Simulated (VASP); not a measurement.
```yaml
crystal:
  lattice:
    - [0.00000, 1.92853, 1.88478]
    - [1.87174, 0.00000, 1.88478]
    - [1.87174, 1.92853, 0.00000]
  atoms:
    - { symbol: Rh, position: [0.00000, 0.00000, 0.00000] }
```

The base run (VASP): PBE GGA, plane waves, VASP's PBE PAW potentials (set 64). Settings: 400 eV cut-off, 15×15×15 Γ-centred mesh, first-order Methfessel-Paxton smearing of 0.10 eV, potentials Rh_pv.

One setting is varied; ΔE counts from the densest mesh, 20×20×20. The base run took about 70 core-seconds. Times come from single runs on busy shared machines, so they are rough: good to a factor of about 2.

Pressures at a finite cut-off, here 400 eV, hold a Pulay part, which wasn't tested here.

| setting | cost over the base run | electronic steps | ΔE (meV/atom) | pressure (GPa) |
|---|---|---|---|---|
| KPOINTS 1×1×1 Γ-centred mesh | about 1/7 | 16 | -4975.9 | 46.10 |
| KPOINTS 4×4×4 Γ-centred mesh | about 1/6 | 11 | -442.2 | 0.52 |
| KPOINTS 11×11×11 Γ-centred mesh | within a factor of 2 | 11 | 11.8 | 7.97 |
| base run | reference | 11 | 1.5 | 7.58 |
| KPOINTS 18×18×18 Γ-centred mesh | within a factor of 2 | 11 | 1.7 | 7.60 |
| KPOINTS 20×20×20 Γ-centred mesh | within a factor of 2 | 11 | 0.0 | 7.60 |
| KPOINTS 19×19×19 Γ-centred mesh | about 2 times | 11 | 1.1 | 7.60 |

Left out are runs that failed, have no time on record or changed the cell.

The compound is Rh in the fcc structure. The cell was not relaxed at this level, it is distorted from the ideal structure.
